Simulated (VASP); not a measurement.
Method: PBE GGA, VASP's PBE PAW potentials (set 64) (plane waves; VASP 6.6.1).

The input files of a VASP run:

INCAR:
```
GGA = PE   # PBE
ISIF = 2   # forces and stress, cell fixed
ENCUT = 400
LCHARG = .FALSE.
ISMEAR = 0
SIGMA = 0.05   # width (eV)
LASPH = .TRUE.
LREAL = .FALSE.   # projection in real space or not
LWAVE = .FALSE.
PREC = Accurate
NELM = 100
EDIFF = 1E-6
ALGO = Normal
NELECT = 16.1
SYSTEM = SiTe2
LMAXMIX = 4   # l cut-off of mixed one-centre charges
```

KPOINTS:
```
kpoints
0
G
8 8 4
0 0 0
```

**POSCAR**
```
SiTe2
1.0
  3.8004700000   0.0000000000   0.0000000000
 -1.9002350000   3.2913040000   0.0000000000
  0.0000000000   0.0000000000   7.0790900000
Si Te
1 2
Cart
  0.0000000000   0.0000000000   0.0000000000
 -0.0000019002   2.1942037638   5.4750389969
  1.9002369002   1.0971002362   1.6040510031
```

POTCAR, in this order: Si Te (PBE.64 set). Program: vasp_std.

Output

**OSZICAR**
```
       N       E                     dE             d eps       ncg     rms          rms(c)
DAV:   1     0.537876036336E+02    0.53788E+02   -0.50876E+03   840   0.850E+02
DAV:   2    -0.735190482839E+01   -0.61140E+02   -0.56975E+02  1128   0.137E+02
DAV:   3    -0.110205974141E+02   -0.36687E+01   -0.35956E+01  1072   0.376E+01
DAV:   4    -0.111027010918E+02   -0.82104E-01   -0.82006E-01  1116   0.670E+00
DAV:   5    -0.111041818066E+02   -0.14807E-02   -0.14803E-02  1064   0.846E-01    0.906E+00
DAV:   6    -0.110303296420E+02    0.73852E-01   -0.10898E-01   916   0.216E+00    0.484E+00
DAV:   7    -0.110161399727E+02    0.14190E-01   -0.55511E-02  1020   0.153E+00    0.844E-01
DAV:   8    -0.110163814616E+02   -0.24149E-03   -0.66982E-03   968   0.610E-01    0.290E-01
DAV:   9    -0.110165200697E+02   -0.13861E-03   -0.61431E-04  1044   0.179E-01    0.972E-02
DAV:  10    -0.110165459195E+02   -0.25850E-04   -0.10335E-04   956   0.669E-02    0.224E-02
DAV:  11    -0.110165504583E+02   -0.45387E-05   -0.14841E-05  1040   0.264E-02    0.163E-02
DAV:  12    -0.110165518710E+02   -0.14128E-05   -0.29770E-06   904   0.122E-02    0.761E-03
DAV:  13    -0.110165529050E+02   -0.10339E-05   -0.87525E-07   724   0.642E-03    0.383E-03
DAV:  14    -0.110165531102E+02   -0.20522E-06   -0.13565E-07   456   0.263E-03
   1 F= -.11016553E+02 E0= -.11016258E+02  d E =-.589251E-03
```

OUTCAR:
```
------------------------ aborting loop because EDIFF is reached ----------------------------------------
  FORCE on cell =-STRESS in cart. coord.  units (eV):
  Direction    XX          YY          ZZ          XY          YZ          ZX
  --------------------------------------------------------------------------------------
  Total        1.3257178      1.3257182      1.8477268      0.0000000      0.0000000      0.0000000
  in kB       23.9871657     23.9871721     33.4322493      0.0000000      0.0000000      0.0000000
  external PRESSURE =      27.1355290 kB  Pullay stress =       0.0000000 kB
  volume of cell :       88.55
      direct lattice vectors                 reciprocal lattice vectors
     3.800470000  0.000000000  0.000000000     0.263125350  0.151915472  0.000000000
    -1.900235000  3.291304000  0.000000000     0.000000000  0.303830944  0.000000000
     0.000000000  0.000000000  7.079090000     0.000000000  0.000000000  0.141261094
 POSITION                                       TOTAL-FORCE (eV/Angst)
 -----------------------------------------------------------------------------------
      0.00000      0.00000      0.00000         0.000000      0.000000     -0.000000
     -0.00000      2.19420      5.47504         0.000000     -0.000000     -0.174678
      1.90024      1.09710      1.60405        -0.000000      0.000000      0.174678
 -----------------------------------------------------------------------------------
    total drift:                                0.000000     -0.000000      0.000000
  FREE ENERGIE OF THE ION-ELECTRON SYSTEM (eV)
  ---------------------------------------------------
  free  energy   TOTEN  =       -11.0165531102 eV

  energy  without entropy=      -11.0159638591  energy(sigma->0) =      -11.01625848
```
(Selected blocks of OUTCAR.)

The cell is charged, with a uniform compensating background.

The structure comes from a computed database's SiTe2 entry (P-3m1); how it stands against other phases isn't given here. The cell was not relaxed at this level. The run is one of a series of settings (ISMEAR = 0, NELECT = 16.1, SIGMA = 0.05 against the base run), some of them coarse on purpose.
